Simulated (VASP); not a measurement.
Level of theory: PBEsol GGA, VASP's PBE PAW potentials (set 64) (plane waves; VASP 6.6.1).

Input for VASP

INCAR:
```
SYSTEM = SnTe
PREC = Accurate
ENCUT = 530
EDIFF = 1E-7
NELM = 100
ALGO = Normal
LREAL = .FALSE.
LASPH = .TRUE.
ISMEAR = 0
SIGMA = 0.05
GGA = PS
LMAXMIX = 4
LWAVE = .FALSE.
LCHARG = .FALSE.
IBRION = 6
ISIF = 3
NFREE = 2
POTIM = 0.015
NSW = 1
```

### KPOINTS
```
Automatic mesh
0
Gamma
7 7 7
0 0 0
```

POSCAR:
```
SnTe
1
    0.0000000000     3.1425403435     3.1425403435
    3.1425403435     0.0000000000     3.1425403435
    3.1425403435     3.1425403435     0.0000000000
Sn Te
1 1
Direct
  0.0000000000   0.0000000000   0.0000000000
  0.5000000000   0.5000000000   0.5000000000
```

POTCAR, in this order: Sn_d Te (PBE.64 set). Program: vasp_std.

Output of the run:

OUTCAR:
```
 ion  position               nearest neighbor table
   1  0.000  0.000  0.000-   2 3.14   2 3.14   2 3.14   2 3.14   2 3.14   2 3.14
   2  0.500  0.500  0.500-   1 3.14   1 3.14   1 3.14   1 3.14   1 3.14   1 3.14
  LATTYP: Found a face centered cubic cell.
 ALAT       =     6.2850806870
 Subroutine PRICEL returns:
 Original cell was already a primitive cell.
 Subroutine GETGRP returns: Found 48 space group operations
The static configuration has the point symmetry O_h .
The dynamic configuration has the point symmetry O_h .
 Subroutine INISYM returns: Found 48 space group operations
 Subroutine IBZKPT returns following result:
 Found     20 irreducible k-points:

 Following reciprocal coordinates:
            Coordinates               Weight
  0.000000  0.000000  0.000000      1.000000
  0.142857  0.000000  0.000000      8.000000
  0.285714  0.000000  0.000000      8.000000
  0.428571  0.000000  0.000000      8.000000
  0.142857  0.142857  0.000000      6.000000
  0.285714  0.142857  0.000000     24.000000
  0.428571  0.142857  0.000000     24.000000
 -0.428571  0.142857  0.000000     24.000000
 -0.285714  0.142857  0.000000     24.000000
...
```

File OSZICAR:
```
...
   8 F= -.83442233E+01 E0= -.83442233E+01  d E =-.288155E-13
       N       E                     dE             d eps       ncg     rms          rms(c)
DAV:   1    -0.838003746899E+01   -0.35814E-01   -0.78796E-01  3118   0.830E+00    0.110E+00
DAV:   2    -0.835828848806E+01    0.21749E-01   -0.40506E-02  3048   0.245E+00    0.687E-01
DAV:   3    -0.834424021493E+01    0.14048E-01   -0.18175E-02  3184   0.139E+00    0.434E-02
DAV:   4    -0.834423004238E+01    0.10173E-04   -0.93324E-04  3534   0.353E-01    0.291E-02
DAV:   5    -0.834422398885E+01    0.60535E-05   -0.55289E-05  3310   0.785E-02    0.115E-02
DAV:   6    -0.834422318398E+01    0.80487E-06   -0.31444E-06  4472   0.380E-02    0.352E-03
DAV:   7    -0.834422323163E+01   -0.47650E-07   -0.39417E-07  2896   0.778E-03
   9 F= -.83442232E+01 E0= -.83442232E+01  d E =-.287838E-13
       N       E                     dE             d eps       ncg     rms          rms(c)
DAV:   1    -0.836179058149E+01   -0.17567E-01   -0.75254E-01  3170   0.786E+00    0.759E-01
DAV:   2    -0.835190114679E+01    0.98894E-02   -0.25847E-02  3062   0.186E+00    0.475E-01
DAV:   3    -0.834423678689E+01    0.76644E-02   -0.87164E-03  3548   0.108E+00    0.287E-02
DAV:   4    -0.834425465422E+01   -0.17867E-04   -0.45165E-04  3278   0.225E-01    0.204E-02
DAV:   5    -0.834423479828E+01    0.19856E-04   -0.37093E-05  3778   0.888E-02    0.369E-03
DAV:   6    -0.834423065174E+01    0.41465E-05   -0.54654E-06  3872   0.268E-02    0.231E-03
DAV:   7    -0.834422746435E+01    0.31874E-05   -0.28076E-07  2712   0.534E-03    0.872E-04
DAV:   8    -0.834422524081E+01    0.22235E-05   -0.28805E-08  1502   0.219E-03    0.192E-04
DAV:   9    -0.834422401963E+01    0.12212E-05   -0.93776E-09  1454   0.129E-03    0.127E-04
DAV:  10    -0.834422336873E+01    0.65089E-06   -0.27662E-09  1436   0.591E-04    0.311E-05
DAV:  11    -0.834422335040E+01    0.18336E-07   -0.76567E-10  1454   0.342E-04
  10 F= -.83442234E+01 E0= -.83442234E+01  d E =-.288529E-13
       N       E                     dE             d eps       ncg     rms          rms(c)
DAV:   1    -0.837990061594E+01   -0.35677E-01   -0.79921E-01  3052   0.845E+00    0.110E+00
DAV:   2    -0.835829453917E+01    0.21606E-01   -0.41709E-02  3114   0.251E+00    0.686E-01
DAV:   3    -0.834425245738E+01    0.14042E-01   -0.18271E-02  3178   0.141E+00    0.463E-02
DAV:   4    -0.834423013368E+01    0.22324E-04   -0.95439E-04  3666   0.373E-01    0.296E-02
DAV:   5    -0.834422365151E+01    0.64822E-05   -0.50281E-05  3664   0.916E-02    0.105E-02
DAV:   6    -0.834422315964E+01    0.49188E-06   -0.26384E-06  4302   0.296E-02    0.343E-03
DAV:   7    -0.834422319265E+01   -0.33011E-07   -0.40824E-07  2788   0.866E-03
  11 F= -.83442232E+01 E0= -.83442232E+01  d E =-.288006E-13
       N       E                     dE             d eps       ncg     rms          rms(c)
DAV:   1    -0.836178655851E+01   -0.17563E-01   -0.69994E-01  3240   0.774E+00    0.760E-01
DAV:   2    -0.835165691201E+01    0.10130E-01   -0.22989E-02  3158   0.177E+00    0.474E-01
DAV:   3    -0.834421836053E+01    0.74386E-02   -0.88760E-03  3428   0.108E+00    0.293E-02
DAV:   4    -0.834423410825E+01   -0.15748E-04   -0.48598E-04  3442   0.238E-01    0.205E-02
DAV:   5    -0.834422188133E+01    0.12227E-04   -0.37456E-05  3850   0.913E-02    0.368E-03
DAV:   6    -0.834422252707E+01   -0.64574E-06   -0.50556E-06  3806   0.263E-02    0.164E-03
DAV:   7    -0.834422291739E+01   -0.39032E-06   -0.29748E-07  2758   0.587E-03    0.403E-04
DAV:   8    -0.834422310851E+01   -0.19112E-06   -0.26310E-08  1526   0.159E-03    0.160E-04
DAV:   9    -0.834422325075E+01   -0.14224E-06   -0.67822E-09  1454   0.112E-03    0.614E-05
DAV:  10    -0.834422326478E+01   -0.14032E-07   -0.18785E-09  1472   0.611E-04
  12 F= -.83442233E+01 E0= -.83442233E+01  d E =-.288545E-13
       N       E                     dE             d eps       ncg     rms          rms(c)
DAV:   1    -0.837986911114E+01   -0.35646E-01   -0.81199E-01  3022   0.845E+00    0.110E+00
DAV:   2    -0.835828861553E+01    0.21580E-01   -0.41945E-02  3042   0.251E+00    0.686E-01
DAV:   3    -0.834425622665E+01    0.14032E-01   -0.18370E-02  3182   0.140E+00    0.471E-02
DAV:   4    -0.834423062104E+01    0.25606E-04   -0.97418E-04  3742   0.379E-01    0.303E-02
DAV:   5    -0.834422370551E+01    0.69155E-05   -0.50018E-05  3688   0.968E-02    0.110E-02
DAV:   6    -0.834422316447E+01    0.54104E-06   -0.26769E-06  4266   0.302E-02    0.359E-03
DAV:   7    -0.834422319866E+01   -0.34186E-07   -0.45624E-07  2798   0.969E-03
  13 F= -.83442232E+01 E0= -.83442232E+01  d E =-.288367E-13
       N       E                     dE             d eps       ncg     rms          rms(c)
DAV:   1    -0.834998517000E+01   -0.57620E-02   -0.14244E+00  1384   0.913E+00    0.581E-01
DAV:   2    -0.834907688765E+01    0.90828E-03   -0.53644E-02  1348   0.244E+00    0.330E-01
DAV:   3    -0.834526735055E+01    0.38095E-02   -0.42149E-03  1352   0.728E-01    0.873E-02
DAV:   4    -0.834495499526E+01    0.31236E-03   -0.49747E-04  1680   0.329E-01    0.193E-02
DAV:   5    -0.834495291684E+01    0.20784E-05   -0.57329E-05  1294   0.777E-02    0.568E-03
DAV:   6    -0.834494920865E+01    0.37082E-05   -0.21761E-06  1674   0.135E-02    0.111E-03
DAV:   7    -0.834494751406E+01    0.16946E-05   -0.10630E-07   728   0.364E-03    0.318E-04
DAV:   8    -0.834494702735E+01    0.48671E-06   -0.21290E-08   620   0.179E-03    0.280E-04
DAV:   9    -0.834494677961E+01    0.24773E-06   -0.56488E-09   608   0.864E-04    0.170E-04
DAV:  10    -0.834494645468E+01    0.32494E-06   -0.25845E-09   596   0.701E-04    0.459E-05
DAV:  11    -0.834494636487E+01    0.89804E-07   -0.91194E-10   602   0.402E-04
  14 F= -.83449464E+01 E0= -.83449464E+01  d E =-.262094E-15
       N       E                     dE             d eps       ncg     rms          rms(c)
DAV:   1    -0.833624984410E+01    0.86966E-02   -0.34714E+00  1384   0.125E+01    0.307E-01
DAV:   2    -0.834489861427E+01   -0.86488E-02   -0.87962E-02  1524   0.263E+00    0.930E-02
DAV:   3    -0.834494212157E+01   -0.43507E-04   -0.72440E-04  1408   0.283E-01    0.698E-02
DAV:   4    -0.834494541333E+01   -0.32918E-05   -0.58317E-05  1680   0.880E-02    0.265E-02
DAV:   5    -0.834494636949E+01   -0.95616E-06   -0.21611E-06  1312   0.127E-02    0.337E-03
DAV:   6    -0.834494635787E+01    0.11628E-07   -0.86293E-08   722   0.294E-03
  15 F= -.83449464E+01 E0= -.83449464E+01  d E =-.260892E-15
       N       E                     dE             d eps       ncg     rms          rms(c)
DAV:   1    -0.834202820469E+01    0.29182E-02   -0.11929E+00  1294   0.766E+00    0.106E-01
DAV:   2    -0.834493085406E+01   -0.29026E-02   -0.29412E-02  1536   0.164E+00    0.383E-02
DAV:   3    -0.834494490786E+01   -0.14054E-04   -0.23524E-04  1440   0.159E-01    0.289E-02
DAV:   4    -0.834494528589E+01   -0.37803E-06   -0.20126E-05  1654   0.523E-02    0.137E-02
DAV:   5    -0.834494574680E+01   -0.46092E-06   -0.16339E-06  1330   0.107E-02    0.159E-03
DAV:   6    -0.834494572591E+01    0.20896E-07   -0.12229E-07   938   0.254E-03
  16 F= -.83449457E+01 E0= -.83449457E+01  d E =-.261426E-15
       N       E                     dE             d eps       ncg     rms          rms(c)
DAV:   1    -0.834406074459E+01    0.88500E-03   -0.34871E-01  1144   0.237E+00    0.137E-01
DAV:   2    -0.834496442262E+01   -0.90368E-03   -0.96238E-03  1282   0.565E-01    0.418E-02
DAV:   3    -0.834494826741E+01    0.16155E-04   -0.13660E-04  1396   0.878E-02    0.273E-02
DAV:   4    -0.834494570268E+01    0.25647E-05   -0.25647E-05  1280   0.308E-02    0.728E-03
DAV:   5    -0.834494576566E+01   -0.62982E-07   -0.34719E-06  1234   0.108E-02    0.101E-02
DAV:   6    -0.834494573314E+01    0.32519E-07   -0.24460E-07  1328   0.315E-03
  17 F= -.83449457E+01 E0= -.83449457E+01  d E =-.261817E-15
```

### OUTCAR
```
------------------------ aborting loop because EDIFF is reached ----------------------------------------
  FORCE on cell =-STRESS in cart. coord.  units (eV):
  Direction    XX          YY          ZZ          XY          YZ          ZX
  --------------------------------------------------------------------------------------
  Total        0.0001208     -0.0023005     -0.0023005     -0.0000000      0.0000000      0.0000000
  in kB        0.0031192     -0.0593839     -0.0593839     -0.0000000      0.0000000      0.0000000
  external PRESSURE =      -0.0385495 kB  Pullay stress =       0.0000000 kB
  volume of cell :       62.07
      direct lattice vectors                 reciprocal lattice vectors
     0.000000000  3.142540343  3.142540343    -0.159106947  0.159106947  0.159106947
     3.142540343  0.000000000  3.142540343     0.159106947 -0.159106947  0.159106947
     3.142540343  3.142540343  0.000000000     0.159106947  0.159106947 -0.159106947
 POSITION                                       TOTAL-FORCE (eV/Angst)
 -----------------------------------------------------------------------------------
      0.00000      0.00000      0.00000        -0.002398      0.000000      0.000000
      3.12754      3.14254      3.14254         0.002398      0.000000      0.000000
 -----------------------------------------------------------------------------------
    total drift:                               -0.000146     -0.000000     -0.000000
  FREE ENERGIE OF THE ION-ELECTRON SYSTEM (eV)
  ---------------------------------------------------
  free  energy   TOTEN  =        -8.3449457331 eV

  energy  without entropy=       -8.3449457331  energy(sigma->0) =       -8.34494573

   1 f  =    0.806545 THz     5.067671 2PiTHz   26.903439 cm-1     3.335600 meV
             X         Y         Z           dx          dy          dz
      0.000000  0.000000  0.000000     0.000000    0.733222   -0.000000
      3.142540  3.142540  3.142540     0.000000   -0.679990    0.000000

   2 f  =    0.806545 THz     5.067671 2PiTHz   26.903439 cm-1     3.335600 meV
             X         Y         Z           dx          dy          dz
      0.000000  0.000000  0.000000     0.733222    0.000000    0.000000
      3.142540  3.142540  3.142540    -0.679990    0.000000    0.000000

   3 f  =    0.806545 THz     5.067671 2PiTHz   26.903439 cm-1     3.335600 meV
             X         Y         Z           dx          dy          dz
      0.000000  0.000000  0.000000     0.000000    0.000000    0.733222
      3.142540  3.142540  3.142540     0.000000    0.000000   -0.679990

   4 f/i=    0.015810 THz     0.099335 2PiTHz    0.527353 cm-1     0.065383 meV
             X         Y         Z           dx          dy          dz
      0.000000  0.000000  0.000000    -0.172061    0.657643   -0.016938
      3.142540  3.142540  3.142540    -0.185530    0.709125   -0.018264

   5 f/i=    0.015810 THz     0.099335 2PiTHz    0.527353 cm-1     0.065383 meV
             X         Y         Z           dx          dy          dz
      0.000000  0.000000  0.000000     0.657737    0.172311    0.008754
      3.142540  3.142540  3.142540     0.709227    0.185800    0.009439

   6 f/i=    0.015810 THz     0.099335 2PiTHz    0.527353 cm-1     0.065383 meV
             X         Y         Z           dx          dy          dz
      0.000000  0.000000  0.000000    -0.012758    0.014169    0.679722
      3.142540  3.142540  3.142540    -0.013757    0.015278    0.732933

 ELASTIC MODULI CONTR FROM IONIC RELAXATION (kBar)
 Direction    XX          YY          ZZ          XY          YZ          ZX
 --------------------------------------------------------------------------------
 XX           0.0000      0.0000      0.0000      0.0000      0.0000      0.0000
 YY           0.0000      0.0000      0.0000      0.0000      0.0000      0.0000
 ZZ           0.0000      0.0000      0.0000      0.0000      0.0000      0.0000
 XY           0.0000      0.0000      0.0000      0.0000      0.0000      0.0000
 YZ           0.0000      0.0000      0.0000      0.0000      0.0000      0.0000
 ZX           0.0000      0.0000      0.0000      0.0000      0.0000      0.0000
 --------------------------------------------------------------------------------

 TOTAL ELASTIC MODULI (kBar)
 Direction    XX          YY          ZZ          XY          YZ          ZX
 --------------------------------------------------------------------------------
 XX        1404.0581      4.3311      4.3311      0.0000      0.0000      0.0000
 YY           4.3311   1404.0581      4.3311      0.0000     -0.0000      0.0000
 ZZ           4.3311      4.3311   1404.0581     -0.0000     -0.0000     -0.0000
 XY           0.0000      0.0000     -0.0000    171.5107      0.0000      0.0000
 YZ           0.0000     -0.0000     -0.0000      0.0000    171.5107      0.0000
 ZX           0.0000      0.0000     -0.0000      0.0000      0.0000    171.5107
 --------------------------------------------------------------------------------
```
(Selected blocks of OUTCAR.)

The compound is SnTe in the rock salt structure, which distorts at low temperature. It was relaxed first. The soft optical mode at Γ, which drives the distortion, comes out real here, but this doesn't show that the cubic structure is stable: the mode depends strongly on the k-mesh, and this mesh misses the L point, where the narrow gap lies. Spin–orbit coupling was left out.
